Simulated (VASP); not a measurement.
# SiC (SiC (F-43m)) (F-43m) in VASP: single point with HSE06

Aim: the single point of SiC (SiC (F-43m)) with HSE06.

Everything below comes from runs of VASP 6.6.1. Logs are shortened: lines on timing, memory, paths and dates and some standing lists are left out, and cuts for length are marked.

## Step 1: The cell of the first run

It takes space group F-43m (No. 216, cubic). The conventional cell has a = 4.380 Å, b = 4.380 Å, c = 4.380 Å, α = 90.00°, β = 90.00°, γ = 90.00°. Within 2.5 Å of Si (site symmetry -43m) lie 4 C at 1.90 Å. Within 2.5 Å of C (site symmetry -43m) lie 4 Si at 1.90 Å.

## Step 2: Single point, HSE06

The input, POSCAR:

```
SiC
1.0
    4.3797272500      0.0000000000      0.0000000000
    0.0000000000      0.0000000000     -4.3797272500
    0.0000000000      4.3797272500      0.0000000000
Si C
4 4
Direct
    0.0000000000      0.0000000000      0.0000000000
    0.0000000000      0.5000000000      0.5000000000
    0.5000000000      0.0000000000      0.5000000000
    0.5000000000      0.5000000000      0.0000000000
    0.2500000000      0.2500000000      0.7500000000
    0.2500000000      0.7500000000      0.2500000000
    0.7500000000      0.2500000000      0.2500000000
    0.7500000000      0.7500000000      0.7500000000
```

The input, INCAR.step1:

```
SYSTEM = SiC
PREC     = Accurate       ! precision mode
ENCUT    = 520            ! plane-wave cutoff, eV
EDIFF    = 1E-5           ! SCF threshold, eV
ISMEAR   = -1             ! smearing method
SIGMA    = 0.01           ! smearing width, eV
LREAL    = .False.        ! projectors in reciprocal space
LASPH    = .True.         ! aspherical terms in the spheres
NELM     = 60             ! most SCF steps
ALGO     = Normal         ! electronic algorithm
ISIF     = 2              ! what is computed and relaxed
LWAVE    = .True.         ! write WAVECAR
LCHARG   = .False.        ! write CHGCAR
GGA      = PE             ! functional
NBANDS   = 26             ! bands
LUSENCCL = .False.
```

The input, INCAR.step2:

```
SYSTEM = SiC
PREC     = Accurate       ! precision mode
ENCUT    = 520            ! plane-wave cutoff, eV
EDIFF    = 1E-7           ! SCF threshold, eV
ISMEAR   = -1             ! smearing method
SIGMA    = 0.01           ! smearing width, eV
LREAL    = .False.        ! projectors in reciprocal space
LASPH    = .True.         ! aspherical terms in the spheres
NELM     = 60             ! most SCF steps
ALGO     = Normal         ! electronic algorithm
ISIF     = 2              ! what is computed and relaxed
LWAVE    = .False.        ! write WAVECAR
LCHARG   = .False.        ! write CHGCAR
GGA      = PE             ! functional
LHFCALC  = .True.         ! exact exchange
HFSCREEN = 0.2079         ! screening, 1/A
PRECFOCK = Fast         
ISTART   = 1            
NBANDS   = 26             ! bands
LUSENCCL = .False.
```

The input, KPOINTS:

```
Automatic mesh
0
Gamma
  2 2 2
  0 0 0
```

Potentials or basis: VASP PAW PBE potentials, release 64 (Si, C).

Command:

```
> cat potpaw_PBE.64/Si/POTCAR potpaw_PBE.64/C/POTCAR > POTCAR
> cp INCAR.step1 INCAR
> mpirun -np 1 vasp_std > vasp.out
> cp INCAR.step2 INCAR
> mpirun -np 1 vasp_std > vasp.out
```

OUTCAR:

```text
SYSTEM = SiC
   PREC = Accurate
   ENCUT = 520
   EDIFF = 1E-7
   ISMEAR = -1
   LREAL = .False.
   LASPH = .True.
   NELM = 60
   ISIF = 2
   GGA = PE
   LHFCALC = .True.
   HFSCREEN = 0.2079
   PRECFOCK = Fast
   ISTART = 1

 ion  position               nearest neighbor table
   1  0.000  0.000  0.000-   5 1.90   6 1.90   7 1.90   8 1.90   3 3.10   4 3.10   2 3.10   2 3.10
                             3 3.10   2 3.10   4 3.10   2 3.10   3 3.10   4 3.10   3 3.10   4 3.10
   2  0.000  0.500  0.500-   5 1.90   6 1.90   7 1.90   8 1.90   3 3.10   4 3.10   1 3.10   1 3.10
                             4 3.10   1 3.10   3 3.10   1 3.10   3 3.10   4 3.10   4 3.10   3 3.10
   3  0.500  0.000  0.500-   5 1.90   6 1.90   7 1.90   8 1.90   2 3.10   4 3.10   1 3.10   1 3.10
                             4 3.10   2 3.10   4 3.10   4 3.10   1 3.10   2 3.10   1 3.10   2 3.10
   4  0.500  0.500  0.000-   5 1.90   6 1.90   7 1.90   8 1.90   2 3.10   3 3.10   1 3.10   2 3.10
                             3 3.10   1 3.10   3 3.10   3 3.10   1 3.10   2 3.10   2 3.10   1 3.10
   5  0.250  0.250  0.750-   1 1.90   2 1.90   3 1.90   4 1.90
   6  0.250  0.750  0.250-   1 1.90   2 1.90   3 1.90   4 1.90
   7  0.750  0.250  0.250-   1 1.90   2 1.90   3 1.90   4 1.90
   8  0.750  0.750  0.750-   1 1.90   2 1.90   3 1.90   4 1.90

  LATTYP: Found a simple cubic cell.
 ALAT       =     4.3797272500

  Lattice vectors:

 A1 = (   4.3797272500,   0.0000000000,   0.0000000000)
 A2 = (   0.0000000000,   0.0000000000,  -4.3797272500)
 A3 = (   0.0000000000,   4.3797272500,   0.0000000000)

Analysis of symmetry for initial positions (statically):
=====================================================================
 Subroutine PRICEL returns following result:

  LATTYP: Found a face centered cubic cell.
 ALAT       =     4.3797272500

  Lattice vectors:

 A1 = (   2.1898636250,   0.0000000000,   2.1898636250)
 A2 = (   2.1898636250,   2.1898636250,   0.0000000000)
 A3 = (   0.0000000000,   2.1898636250,   2.1898636250)

   4 primitive cells build up your supercell.

 Routine SETGRP: Setting up the symmetry group for a
 simple cubic supercell.

 Subroutine GETGRP returns: Found 24 space group operations
 (whereof 24 operations were pure point group operations)
 out of a pool of 48 trial point group operations.

The static configuration has the point symmetry T_d .

Analysis of symmetry for dynamics (positions and initial velocities):
=====================================================================
 Subroutine PRICEL returns following result:

[... 112 lines left out ...]
   ISMEAR =    -1;   SIGMA  =   0.01  broadening in eV -4-tet -1-fermi 0-gaus
   EFERMI_NEDOS =   21; number of points for ismear=-14 and -15
   IALGO  =     38    algorithm
   IMIX   =      1    mixing-type and parameters
     AMIX     =   0.40;   BMIX     =  1.00
     AMIX_MAG =   1.60;   BMIX_MAG =  1.00
  volume/ion in A,a.u.               =      10.50        70.87
  Fermi-wavevector in a.u.,A,eV,Ry     =   1.186710  2.242556 19.160806  1.408279
  Thomas-Fermi vector in A             =   2.322876
   LORBIT       =      0    0 simple, 1 ext, 2 COOP (PROOUT), +10 PAW based schemes
   GGA     = PE    functional components
   LHFCALC =     T    Hartree Fock is set to
   PRECFOCK=fast      Normal, Fast or Accurate (Low or Medium for compatibility)
   ENCUT4O =  -1.0   cutoff for four orbital integrals eV
   NKREDX  =     1    reduce k-point grid by
   NKREDY  =     1    reduce k-point grid by
   NKREDZ  =     1    reduce k-point grid by
   AEXX    =    0.2500 exact exchange contribution
   HFSCREEN=    0.2079 screening length (either q_TF or 0.3 A-1)
   HFSCREENC=   0.2079 screening length for correlation (either q_TF or 0.3 A-1)
   ENCUTFOCK=  -1.0 apply spherical cutoff to Coloumb kernel
   IVDW    =     0    specifies the selected vdW correction
   LEPSILON=     F    determine dielectric tensor
   LRPA    =     F    only Hartree local field effects (RPA)
 non-spin polarized calculation
  energy-cutoff  :      520.00
  volume of cell :       84.01
 maximum number of plane-waves:      2301
 NGX is ok and might be reduce to    36
  NGX = 18; NGY = 18; NGZ = 18

 number of electron      32.0000000 magnetization

 Free energy of the ion-electron system (eV)
  ---------------------------------------------------
  ext. energy  EPLUGINS =         0.00000000
  ---------------------------------------------------
  free energy    TOTEN  =       -69.28645144 eV

  energy without entropy =      -69.28645144  energy(sigma->0) =      -69.28645144

 E-fermi :   7.6249     XC(G=0):  -9.2969

 val. band max:        7.3477003387   @ k =   0.0000   0.0000   0.0000
 cond. band min:       9.6022353799   @ k =   0.0000   0.0000   0.0000
 fundamental gap:      2.2545350412
 Fermi energy:         7.6248557300

 k-point     1 :       0.0000    0.0000    0.0000
  band No.  band energies     occupation
      1      -9.4998      2.00000
      2      -4.1443      2.00000
      3      -4.1443      2.00000
      4      -4.1443      2.00000
      5      -1.1305      2.00000
      6      -1.1305      2.00000
[... 105 lines left out ...]
     25      15.7608      0.00000
     26      15.7608      0.00000

------------------------ aborting loop because EDIFF is reached ----------------------------------------

  FORCE on cell =-STRESS in cart. coord.  units (eV):
  Direction    XX          YY          ZZ          XY          YZ          ZX
  --------------------------------------------------------------------------------------
  -------------------------------------------------------------------------------------
  Total       -2.6637664     -2.6637664     -2.6637664      0.0000000      0.0000000      0.0000000
  in kB      -50.8002111    -50.8002111    -50.8002111      0.0000000      0.0000000      0.0000000
  external PRESSURE =     -50.8002111 kB  Pullay stress =       0.0000000 kB

 VOLUME and BASIS-vectors are now :
 -----------------------------------------------------------------------------
  energy-cutoff  :      520.00
  volume of cell :       84.01
      direct lattice vectors                 reciprocal lattice vectors
     4.379727250  0.000000000  0.000000000     0.228324720 -0.000000000  0.000000000
     0.000000000  0.000000000 -4.379727250     0.000000000  0.000000000 -0.228324720
     0.000000000  4.379727250  0.000000000    -0.000000000  0.228324720  0.000000000

 POSITION                                       TOTAL-FORCE (eV/Angst)
 -----------------------------------------------------------------------------------
      0.00000      0.00000      0.00000        -0.000000      0.000000     -0.000000
      0.00000      2.18986     -2.18986         0.000000      0.000000      0.000000
      2.18986      2.18986      0.00000        -0.000000     -0.000000     -0.000000
      2.18986      0.00000     -2.18986        -0.000000      0.000000     -0.000000
      1.09493      3.28480     -1.09493         0.000000     -0.000000     -0.000000
      1.09493      1.09493     -3.28480         0.000000      0.000000      0.000000
      3.28480      1.09493     -1.09493        -0.000000      0.000000      0.000000
      3.28480      3.28480     -3.28480         0.000000     -0.000000      0.000000
 -----------------------------------------------------------------------------------
    total drift:                               -0.000000     -0.000010      0.000001

  FREE ENERGIE OF THE ION-ELECTRON SYSTEM (eV)
  ---------------------------------------------------
  free  energy   TOTEN  =       -69.2864514447 eV

  energy  without entropy=      -69.2864514447  energy(sigma->0) =      -69.28645144
```

Wall time 1.9 min (1 × NVIDIA H100 80GB with 1 thread of AMD EPYC 7R13 (Zen 3), shared host); peak memory 1.2 GiB.

What came out:

```yaml
Free_energy: -69.2865 eV
Pressure: -5.1 GPa
Band_gap_on_the_k_mesh: 2.25 eV
```

Levels at points of the mesh, in eV from the valence-band top:
```csv
k point,band 13,band 14,band 15,band 16,band 17,band 18,band 19,band 20
"(0.00, 0.00, 0.00)",-3.47,0.00,0.00,0.00,2.25,2.25,2.25,5.33
"(0.50, 0.00, 0.00)",-2.10,-2.10,-2.10,-2.10,5.08,5.08,6.32,6.32
"(0.50, 0.50, 0.00)",-1.29,-1.29,-1.29,-1.29,6.64,6.64,6.64,6.64
"(0.50, 0.50, 0.50)",-1.16,-1.16,-1.16,-1.16,6.52,6.52,6.52,6.52
```

Caveat: the k points lie up to 0.72 Å⁻¹ apart; the PAW data sets were made with another functional, which shifts forces and pressure a little.
